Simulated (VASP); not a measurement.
Calculation: PBEsol GGA, VASP's PBE PAW potentials (set 64) (plane waves; VASP).

The input files of a VASP run:

File KPOINTS:
```
Automatic mesh
0
Gamma
5 5 7
0 0 0
```

### INCAR
```
NSW=40   # most ionic steps
GGA=PS   # PBEsol
PSTRESS=300   # kbar
NELM=100
EDIFF=1E-6
ISIF=3
LASPH=T
ISMEAR=0   # Gaussian
ENCUT=620
LCHARG=F
LMAXMIX=4
SIGMA=0.05   # width (eV)
SYSTEM=SnO2
LREAL=F
PREC=Accurate
LWAVE=F
EDIFFG=-0.02   # ionic stop
IBRION=2
ALGO=Normal
```

**POSCAR**
```
SnO2
1
    4.5457600599     0.0000000000     0.0000000000
    0.0000000000     4.5457600599     0.0000000000
    0.0000000000     0.0000000000     3.1459974948
Sn O
2 4
Direct
  0.0000000000   0.0000000000   0.0000000000
  0.5000000000   0.5000000000   0.5000000000
  0.3053397207   0.3053397207   0.0000000000
  0.8053397207   0.1946602793   0.5000000000
  0.1946602793   0.8053397207   0.5000000000
  0.6946602793   0.6946602793   0.0000000000
```

POTCAR, in this order: Sn_d O (PBE.64 set). Program: vasp_std.

Output

OSZICAR:
```
       N       E                     dE             d eps       ncg     rms          rms(c)
DAV:   1     0.706552898060E+03    0.70655E+03   -0.29305E+04  1615   0.301E+03
DAV:   2     0.637799810642E+02   -0.64277E+03   -0.62029E+03  1617   0.750E+02
DAV:   3    -0.393983476465E+02   -0.10318E+03   -0.10188E+03  1656   0.243E+02
DAV:   4    -0.446547277902E+02   -0.52564E+01   -0.52281E+01  1782   0.592E+01
DAV:   5    -0.448127582456E+02   -0.15803E+00   -0.15791E+00  1801   0.105E+01    0.162E+01
DAV:   6    -0.389668291817E+02    0.58459E+01   -0.21146E+01  2427   0.692E+01    0.648E+00
DAV:   7    -0.390314333735E+02   -0.64604E-01   -0.20010E+00  1677   0.878E+00    0.345E+00
DAV:   8    -0.389888231059E+02    0.42610E-01   -0.23135E-01  2136   0.625E+00    0.672E-01
DAV:   9    -0.389770498218E+02    0.11773E-01   -0.65199E-02  2382   0.455E+00    0.173E-01
DAV:  10    -0.389773560483E+02   -0.30623E-03   -0.42583E-03  1686   0.501E-01    0.806E-02
DAV:  11    -0.389773832638E+02   -0.27216E-04   -0.38364E-04  2220   0.153E-01    0.189E-02
DAV:  12    -0.389773849885E+02   -0.17247E-05   -0.19837E-05  2292   0.579E-02    0.929E-03
DAV:  13    -0.389773836240E+02    0.13646E-05   -0.13080E-05  1926   0.655E-02    0.377E-03
DAV:  14    -0.389773834361E+02    0.18781E-06   -0.20615E-06  1279   0.203E-02
   1 F= -.26804820E+02 E0= -.26804820E+02  d E =-.268048E+02
```

OUTCAR:
```
------------------------ aborting loop because EDIFF is reached ----------------------------------------
  FORCE on cell =-STRESS in cart. coord.  units (eV):
  Direction    XX          YY          ZZ          XY          YZ          ZX
  --------------------------------------------------------------------------------------
  Total       12.1709133     12.1709133     12.2039040     -0.0000000      0.0000000      0.0000000
  in kB      299.9593204    299.9593204    300.7723962     -0.0000000      0.0000000      0.0000000
  external PRESSURE =       0.2303457 kB  Pullay stress =     300.0000000 kB
  volume of cell :       65.01
      direct lattice vectors                 reciprocal lattice vectors
     4.545760060  0.000000000  0.000000000     0.219985214  0.000000000  0.000000000
     0.000000000  4.545760060  0.000000000     0.000000000  0.219985214  0.000000000
     0.000000000  0.000000000  3.145997495     0.000000000  0.000000000  0.317864207
 POSITION                                       TOTAL-FORCE (eV/Angst)
 -----------------------------------------------------------------------------------
      0.00000      0.00000      0.00000        -0.000000      0.000000     -0.000000
      2.27288      2.27288      1.57300        -0.000000      0.000000     -0.000000
      1.38800      1.38800      0.00000        -0.003732     -0.003732      0.000000
      3.66088      0.88488      1.57300        -0.003732      0.003732     -0.000000
      0.88488      3.66088      1.57300         0.003732     -0.003732      0.000000
      3.15776      3.15776      0.00000         0.003732      0.003732     -0.000000
 -----------------------------------------------------------------------------------
    total drift:                                0.000000     -0.000000     -0.000000
  FREE ENERGIE OF THE ION-ELECTRON SYSTEM (eV)
  ---------------------------------------------------
  free  energy   TOTEN  =       -38.9773834361 eV

  energy  without entropy=      -38.9773834361  energy(sigma->0) =      -38.97738344
  enthalpy is  TOTEN    =       -26.8048195715 eV   P V=       12.1725638646

 reached required accuracy - stopping structural energy minimisation
```
(Selected blocks of OUTCAR.)

File OUTCAR:
```
 val. band max:        7.1909141014   @ k =   0.0000   0.0000   0.0000

 cond. band min:       9.4360178006   @ k =   0.0000   0.0000   0.0000


 Fermi energy:         7.4884766431

 k-point     1 :       0.0000    0.0000    0.0000
  band No.  band energies     occupation
      1     -14.0519      2.00000
      2     -13.0668      2.00000
      3     -12.6552      2.00000
      4     -12.5579      2.00000
      5     -12.5321      2.00000
      6     -12.5321      2.00000
      7     -12.3571      2.00000
      8     -12.2100      2.00000
      9     -12.1674      2.00000
     10     -12.1674      2.00000
     11     -11.9400      2.00000
     12     -10.1130      2.00000
     13     -10.1130      2.00000
     14      -7.5350      2.00000
     15      -1.2864      2.00000
     16       2.7027      2.00000
     17       2.8320      2.00000
     18       2.8320      2.00000
     19       3.6440      2.00000
     20       5.0481      2.00000
     21       5.4738      2.00000
     22       5.9534      2.00000
     23       5.9534      2.00000
     24       6.3475      2.00000
     25       6.3475      2.00000
     26       7.1909      2.00000
     27       9.4360      0.00000
     28      13.6628      0.00000
     29      13.6628      0.00000
     30      13.8656      0.00000
     31      17.9681      0.00000

 k-point     2 :       0.2000    0.0000    0.0000
  band No.  band energies     occupation
      1     -13.9724      2.00000
      2     -13.0889      2.00000
      3     -12.7480      2.00000
      4     -12.5670      2.00000
      5     -12.5274      2.00000
      6     -12.5271      2.00000
      7     -12.3413      2.00000
      8     -12.2215      2.00000
      9     -12.1736      2.00000
     10     -12.1733      2.00000
     11     -11.8932      2.00000
     12     -10.4182      2.00000
     13      -9.7467      2.00000
     14      -7.6617      2.00000
     15      -1.0381      2.00000
     16       2.2022      2.00000
     17       2.8888      2.00000
...
```

Unless said otherwise, spin-orbit coupling is left out, though it shifts the bands of the heavy elements here.

The compound is SnO2 in the rutile structure. It was relaxed first under an external pressure of 30 GPa. The rutile symmetry was kept throughout, although real SnO2 changes to other structures (CaCl2-type, then denser ones) below this pressure, so this is not the stable phase here.
